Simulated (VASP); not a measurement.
All values below come from LDA (Ceperley-Alder, Perdew-Zunger), VASP's LDA PAW potentials (set 64) (plane waves; VASP).

VASP ran on this input.

### POSCAR
```
Au
1
    0.0000000000     2.0526662174     2.0526662174
    2.0526662174     0.0000000000     2.0526662174
    2.0526662174     2.0526662174     0.0000000000
Au
1
Direct
  0.0000000000   0.0000000000   0.0000000000
```

INCAR:
```
ALGO=Normal
EDIFF=1E-8
EDIFFG=-0.001
ENCUT=400
IBRION=1
ISIF=2
ISMEAR=1
LASPH=.True.
LCHARG=.False.
LMAXMIX=6
LREAL=.False.
LWAVE=.False.
NELM=100
NSW=30
PREC=Accurate
SIGMA=0.1
SYSTEM=Au
```

KPOINTS:
```
Automatic mesh
0
Gamma
14 14 14
0 0 0
```

POTCAR, in this order: Au (LDA.64 set). Program: vasp_std.

The resulting files:

### OUTCAR
```
 ion  position               nearest neighbor table
   1  0.000  0.000  0.000-
  LATTYP: Found a face centered cubic cell.
 ALAT       =     4.1053324348
 Subroutine PRICEL returns:
 Original cell was already a primitive cell.
 Subroutine GETGRP returns: Found 48 space group operations
The static configuration has the point symmetry O_h .
The dynamic configuration has the point symmetry O_h .
 Subroutine INISYM returns: Found 48 space group operations
 Subroutine IBZKPT returns following result:
 Found    104 irreducible k-points:

 Following reciprocal coordinates:
            Coordinates               Weight
  0.000000  0.000000  0.000000      1.000000
  0.071429  0.000000  0.000000      8.000000
  0.142857  0.000000  0.000000      8.000000
  0.214286  0.000000  0.000000      8.000000
  0.285714  0.000000  0.000000      8.000000
  0.357143  0.000000  0.000000      8.000000
  0.428571  0.000000  0.000000      8.000000
  0.500000  0.000000  0.000000      4.000000
  0.071429  0.071429  0.000000      6.000000
  0.142857  0.071429  0.000000     24.000000
  0.214286  0.071429  0.000000     24.000000
  0.285714  0.071429  0.000000     24.000000
  0.357143  0.071429  0.000000     24.000000
  0.428571  0.071429  0.000000     24.000000
  0.500000  0.071429  0.000000     24.000000
 -0.428571  0.071429  0.000000     24.000000
 -0.357143  0.071429  0.000000     24.000000
 -0.285714  0.071429  0.000000     24.000000
 -0.214286  0.071429  0.000000     24.000000
 -0.142857  0.071429  0.000000     24.000000
 -0.071429  0.071429  0.000000     12.000000
  0.142857  0.142857  0.000000      6.000000
  0.214286  0.142857  0.000000     24.000000
  0.285714  0.142857  0.000000     24.000000
  0.357143  0.142857  0.000000     24.000000
...
```

### OSZICAR
```
       N       E                     dE             d eps       ncg     rms          rms(c)
DAV:   1     0.300218625268E+02    0.30022E+02   -0.50090E+03  2289   0.865E+02
DAV:   2    -0.451478098493E+01   -0.34537E+02   -0.31983E+02  1930   0.172E+02
DAV:   3    -0.475591098291E+01   -0.24113E+00   -0.24097E+00  2316   0.150E+01
DAV:   4    -0.475643111271E+01   -0.52013E-03   -0.52012E-03  2080   0.719E-01
DAV:   5    -0.475643461865E+01   -0.35059E-05   -0.35058E-05  2149   0.561E-02    0.920E+00
DAV:   6    -0.445300543869E+01    0.30343E+00   -0.10370E+00  1908   0.970E+00    0.575E+00
DAV:   7    -0.443159423358E+01    0.21411E-01   -0.72877E-02  2022   0.247E+00    0.279E+00
DAV:   8    -0.442830637489E+01    0.32879E-02   -0.15131E-03  1972   0.486E-01    0.233E-01
DAV:   9    -0.442830474586E+01    0.16290E-05   -0.58894E-06  2102   0.268E-02    0.676E-03
DAV:  10    -0.442830599198E+01   -0.12461E-05   -0.82339E-07  2138   0.898E-03    0.144E-03
DAV:  11    -0.442830600255E+01   -0.10567E-07   -0.14481E-08  1987   0.116E-03    0.382E-04
DAV:  12    -0.442830600345E+01   -0.90654E-09   -0.34511E-10  1046   0.184E-04
   1 F= -.44283060E+01 E0= -.44284738E+01  d E =-.442831E+01
```

OUTCAR:
```
------------------------ aborting loop because EDIFF is reached ----------------------------------------
  FORCE on cell =-STRESS in cart. coord.  units (eV):
  Direction    XX          YY          ZZ          XY          YZ          ZX
  --------------------------------------------------------------------------------------
  Total       -0.7473192     -0.7473192     -0.7473192      0.0000000      0.0000000     -0.0000000
  in kB      -69.2200177    -69.2200177    -69.2200177      0.0000000      0.0000000     -0.0000000
  external PRESSURE =     -69.2200177 kB  Pullay stress =       0.0000000 kB
  volume of cell :       17.30
      direct lattice vectors                 reciprocal lattice vectors
     0.000000000  2.052666217  2.052666217    -0.243585633  0.243585633  0.243585633
     2.052666217  0.000000000  2.052666217     0.243585633 -0.243585633  0.243585633
     2.052666217  2.052666217  0.000000000     0.243585633  0.243585633 -0.243585633
 POSITION                                       TOTAL-FORCE (eV/Angst)
 -----------------------------------------------------------------------------------
      0.00000      0.00000      0.00000         0.000000      0.000000      0.000000
 -----------------------------------------------------------------------------------
    total drift:                                0.000000      0.000000     -0.000000
  FREE ENERGIE OF THE ION-ELECTRON SYSTEM (eV)
  ---------------------------------------------------
  free  energy   TOTEN  =        -4.4283060035 eV

  energy  without entropy=       -4.4288094339  energy(sigma->0) =       -4.42847381

 reached required accuracy - stopping structural energy minimisation
```
(Selected blocks of OUTCAR.)

The compound is Au in the fcc structure. This cell is one point of a volume scan, at 1.04 of the reference volume. The start is the result of an earlier pass.
